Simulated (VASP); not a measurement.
Calculation: PBE GGA with D3 dispersion (Becke-Johnson damping), VASP's PBE PAW potentials (set 64) (plane waves; VASP).

The input files of a VASP run:

File POSCAR:
```
PbI2 monolayer
1.0
  4.3622129595   0.0000000000   0.0000000000
 -2.1811064797   3.7777873956   0.0000000000
  0.0000000000   0.0000000000  19.8807943081
I Pb
2 1
Direct
  0.6666670000   0.3333330000   0.4041712097
  0.3333330000   0.6666670000   0.5958287903
  0.0000000000   0.0000000000   0.5000000000
```

### INCAR
```
SYSTEM = PbI2 monolayer
PREC = Accurate; ENCUT = 400; LREAL = .FALSE.
LASPH = .TRUE.
EDIFF = 1E-6; NELM = 100; ALGO = Normal
LMAXMIX = 4
ISMEAR = 0; SIGMA = 0.05
GGA = PE; IVDW = 12
IBRION = 2; NSW = 30; ISIF = 2
EDIFFG = -0.02
LWAVE = .FALSE.; LCHARG = .FALSE.
```

**KPOINTS**
```
Regular mesh
0
Gamma
12 12 1
0 0 0
```

POTCAR, in this order: I Pb_d (PBE.64 set). Program: vasp_std.

What VASP printed:

**OUTCAR**
```
 ion  position               nearest neighbor table
   1  0.667  0.333  0.404-   3 3.16   3 3.16   3 3.16
   2  0.333  0.667  0.596-   3 3.16   3 3.16   3 3.16
   3  0.000  0.000  0.500-   1 3.16   2 3.16   1 3.16   2 3.16   1 3.16   2 3.16
  LATTYP: Found a hexagonal cell.
 ALAT       =     4.3622129595
 C/A-ratio  =     4.5575020048
 Subroutine PRICEL returns:
 Original cell was already a primitive cell.
 Subroutine GETGRP returns: Found 12 space group operations
The static configuration has the point symmetry D_3d.
The dynamic configuration has the point symmetry D_3d.
 Subroutine INISYM returns: Found 12 space group operations
 Subroutine IBZKPT returns following result:
 Found     19 irreducible k-points:

 Following reciprocal coordinates:
            Coordinates               Weight
  0.000000  0.000000  0.000000      1.000000
  0.083333 -0.000000  0.000000      6.000000
  0.166667  0.000000  0.000000      6.000000
  0.250000  0.000000  0.000000      6.000000
  0.333333  0.000000  0.000000      6.000000
  0.416667  0.000000  0.000000      6.000000
  0.500000  0.000000  0.000000      3.000000
...
```

**OSZICAR**
```
       N       E                     dE             d eps       ncg     rms          rms(c)
DAV:   1     0.221846264744E+03    0.22185E+03   -0.93758E+03   748   0.958E+02
DAV:   2     0.144095493122E+02   -0.20744E+03   -0.20372E+03   922   0.274E+02
DAV:   3    -0.776494837522E+01   -0.22174E+02   -0.22125E+02   830   0.103E+02
DAV:   4    -0.857766777801E+01   -0.81272E+00   -0.81197E+00  1052   0.283E+01
DAV:   5    -0.858535445759E+01   -0.76867E-02   -0.76857E-02   960   0.194E+00    0.397E+00
DAV:   6    -0.844595797716E+01    0.13940E+00   -0.36683E-01   876   0.451E+00    0.266E+00
DAV:   7    -0.845128307785E+01   -0.53251E-02   -0.24487E-01   862   0.273E+00    0.678E-01
DAV:   8    -0.844565532515E+01    0.56278E-02   -0.45521E-02   728   0.179E+00    0.375E-01
DAV:   9    -0.844606672313E+01   -0.41140E-03   -0.33935E-03   726   0.353E-01    0.111E-01
DAV:  10    -0.844619283507E+01   -0.12611E-03   -0.24636E-04   756   0.130E-01    0.381E-02
DAV:  11    -0.844620506701E+01   -0.12232E-04   -0.23948E-05   840   0.507E-02    0.213E-02
DAV:  12    -0.844623331524E+01   -0.28248E-04   -0.19430E-05   716   0.269E-02    0.129E-02
DAV:  13    -0.844623787783E+01   -0.45626E-05   -0.11870E-06   664   0.847E-03    0.179E-03
DAV:  14    -0.844626443329E+01   -0.26555E-04   -0.22647E-06   600   0.106E-02    0.934E-03
DAV:  15    -0.844627334131E+01   -0.89080E-05   -0.80532E-07   698   0.807E-03    0.253E-03
DAV:  16    -0.844628165869E+01   -0.83174E-05   -0.36615E-07   636   0.460E-03    0.113E-03
DAV:  17    -0.844628403746E+01   -0.23788E-05   -0.66579E-08   622   0.150E-03    0.139E-03
DAV:  18    -0.844628524309E+01   -0.12056E-05   -0.17508E-08   432   0.884E-04    0.345E-04
DAV:  19    -0.844628623926E+01   -0.99617E-06   -0.24454E-08   472   0.916E-04
   1 F= -.91644399E+01 E0= -.91644399E+01  d E =-.916444E+01
       N       E                     dE             d eps       ncg     rms          rms(c)
DAV:   1    -0.846365881462E+01   -0.17374E-01   -0.69965E-01   684   0.343E+00    0.318E-01
DAV:   2    -0.846626027144E+01   -0.26015E-02   -0.29542E-02   700   0.932E-01    0.904E-02
DAV:   3    -0.846622076770E+01    0.39504E-04   -0.78517E-04   890   0.208E-01    0.701E-02
DAV:   4    -0.846619914008E+01    0.21628E-04   -0.84844E-05   804   0.489E-02    0.277E-02
DAV:   5    -0.846619869454E+01    0.44554E-06   -0.19471E-05   826   0.243E-02    0.707E-03
DAV:   6    -0.846620015834E+01   -0.14638E-05   -0.18068E-06   566   0.828E-03    0.823E-03
DAV:   7    -0.846620139294E+01   -0.12346E-05   -0.24671E-07   406   0.433E-03    0.454E-03
DAV:   8    -0.846620286121E+01   -0.14683E-05   -0.40910E-07   480   0.378E-03    0.832E-04
DAV:   9    -0.846620336154E+01   -0.50033E-06   -0.74099E-08   402   0.236E-03
   2 F= -.91808279E+01 E0= -.91808279E+01  d E =-.163879E-01
       N       E                     dE             d eps       ncg     rms          rms(c)
DAV:   1    -0.847874848598E+01   -0.12546E-01   -0.62675E+00   684   0.102E+01    0.949E-01
DAV:   2    -0.850321628894E+01   -0.24468E-01   -0.27769E-01   710   0.285E+00    0.305E-01
DAV:   3    -0.850274427742E+01    0.47201E-03   -0.72299E-03   870   0.608E-01    0.246E-01
DAV:   4    -0.850256472969E+01    0.17955E-03   -0.75885E-04   766   0.143E-01    0.102E-01
DAV:   5    -0.850255300866E+01    0.11721E-04   -0.21169E-04   898   0.815E-02    0.234E-02
DAV:   6    -0.850256749120E+01   -0.14483E-04   -0.29697E-05   724   0.296E-02    0.297E-02
DAV:   7    -0.850257288966E+01   -0.53985E-05   -0.26317E-06   656   0.104E-02    0.241E-02
DAV:   8    -0.850258057985E+01   -0.76902E-05   -0.36006E-06   674   0.115E-02    0.940E-03
DAV:   9    -0.850258314278E+01   -0.25629E-05   -0.64645E-07   474   0.474E-03    0.419E-03
DAV:  10    -0.850258579214E+01   -0.26494E-05   -0.15488E-07   482   0.271E-03    0.238E-03
DAV:  11    -0.850258845218E+01   -0.26600E-05   -0.49908E-08   460   0.149E-03    0.321E-04
DAV:  12    -0.850259164864E+01   -0.31965E-05   -0.36647E-08   524   0.111E-03    0.611E-04
DAV:  13    -0.850259244514E+01   -0.79650E-06   -0.69564E-09   422   0.745E-04
   3 F= -.92067112E+01 E0= -.92067112E+01  d E =-.422713E-01
       N       E                     dE             d eps       ncg     rms          rms(c)
DAV:   1    -0.850501139214E+01   -0.24197E-02   -0.43932E-01   684   0.269E+00    0.255E-01
DAV:   2    -0.850659359010E+01   -0.15822E-02   -0.18245E-02   704   0.736E-01    0.728E-02
DAV:   3    -0.850656856096E+01    0.25029E-04   -0.49975E-04   874   0.162E-01    0.574E-02
DAV:   4    -0.850655454617E+01    0.14015E-04   -0.48978E-05   778   0.375E-02    0.236E-02
DAV:   5    -0.850655354920E+01    0.99697E-06   -0.12850E-05   838   0.192E-02    0.562E-03
DAV:   6    -0.850655465801E+01   -0.11088E-05   -0.12938E-06   450   0.680E-03    0.577E-03
DAV:   7    -0.850655561960E+01   -0.96159E-06   -0.22479E-07   402   0.441E-03
   4 F= -.92079302E+01 E0= -.92079302E+01  d E =-.434903E-01
```

**OUTCAR**
```
------------------------ aborting loop because EDIFF is reached ----------------------------------------
 Edisp (eV)   -0.70137
  FORCE on cell =-STRESS in cart. coord.  units (eV):
  Direction    XX          YY          ZZ          XY          YZ          ZX
  --------------------------------------------------------------------------------------
  Total       0.95697     0.95697    -0.01569     0.00000     0.00000     0.00000
  in kB       4.67986     4.67986    -0.07671     0.00000     0.00000     0.00000
  external pressure =        3.09 kB  Pullay stress =        0.00 kB
  volume of cell :      327.63
      direct lattice vectors                 reciprocal lattice vectors
     4.362212959  0.000000000  0.000000000     0.229241444  0.132352604  0.000000000
    -2.181106480  3.777787396  0.000000000     0.000000000  0.264705208  0.000000000
     0.000000000  0.000000000 19.880794308     0.000000000  0.000000000  0.050299801
 POSITION                                       TOTAL-FORCE (eV/Angst)
 -----------------------------------------------------------------------------------
      2.18111      1.25926      7.93426        -0.000000      0.000000     -0.002620
     -0.00000      2.51853     11.94653         0.000000     -0.000000      0.002620
      4.36221      0.00000      9.94040         0.000000      0.000000      0.000000
 -----------------------------------------------------------------------------------
    total drift:                                0.000000     -0.000000      0.000000
  FREE ENERGIE OF THE ION-ELECTRON SYSTEM (eV)
  ---------------------------------------------------
  free  energy   TOTEN  =        -9.2079302151 eV

  energy  without entropy=       -9.2079302151  energy(sigma->0) =       -9.20793022

 reached required accuracy - stopping structural energy minimisation
```
(Selected blocks of OUTCAR.)

CONTCAR:
```
PbI2 monolayer
   1.00000000000000
     4.3622129594999999    0.0000000000000000    0.0000000000000000
    -2.1811064796999999    3.7777873955999999    0.0000000000000000
     0.0000000000000000    0.0000000000000000   19.8807943081000005
  I               Pb
     2     1
Direct
     0.6666669999999968    0.3333330000000032    0.3990917344321734
     0.3333330000000032    0.6666669999999968    0.6009082655678267
     1.0000000000000000    0.0000000000000000    0.5000000000000000
```

OUTCAR:
```
 val. band max:       -2.7792402554   @ k =   0.0833   0.0833   0.0000

 cond. band min:      -0.0070991248   @ k =   0.0000   0.0000   0.0000


 Fermi energy:        -2.5450458407

 k-point     1 :       0.0000    0.0000    0.0000
  band No.  band energies     occupation
      1     -18.8678      2.00000
      2     -18.8678      2.00000
      3     -18.8314      2.00000
      4     -18.8276      2.00000
      5     -18.8276      2.00000
      6     -14.8877      2.00000
      7     -14.3884      2.00000
      8      -9.7548      2.00000
      9      -4.4160      2.00000
     10      -3.4802      2.00000
     11      -3.4802      2.00000
     12      -3.2527      2.00000
     13      -3.2527      2.00000
     14      -3.1366      2.00000
     15      -0.0071      0.00000
     16       0.8529      0.00000
     17       0.8529      0.00000
     18       2.7311      0.00000

 k-point     2 :       0.0833   -0.0000    0.0000
  band No.  band energies     occupation
      1     -18.8694      2.00000
      2     -18.8657      2.00000
      3     -18.8303      2.00000
      4     -18.8297      2.00000
      5     -18.8278      2.00000
      6     -14.8522      2.00000
      7     -14.3640      2.00000
      8      -9.7647      2.00000
      9      -4.3966      2.00000
     10      -3.8995      2.00000
     11      -3.5744      2.00000
     12      -3.4865      2.00000
     13      -3.2556      2.00000
     14      -2.8861      2.00000
     15       0.2301      0.00000
     16       0.7222      0.00000
     17       0.9054      0.00000
     18       2.8726      0.00000

 k-point     3 :       0.1667    0.0000    0.0000
  band No.  band energies     occupation
      1     -18.8747      2.00000
      2     -18.8600      2.00000
      3     -18.8353      2.00000
      4     -18.8284      2.00000
      5     -18.8266      2.00000
      6     -14.7507      2.00000
      7     -14.2975      2.00000
      8      -9.7999      2.00000
      9      -4.5001      2.00000
...
```

The cell holds a wide vacuum, so values per volume refer to the whole cell. Unless said otherwise, spin-orbit coupling is left out, though it shifts the bands of the heavy elements here.

The cell is a sheet with vacuum, built from a generated structure.
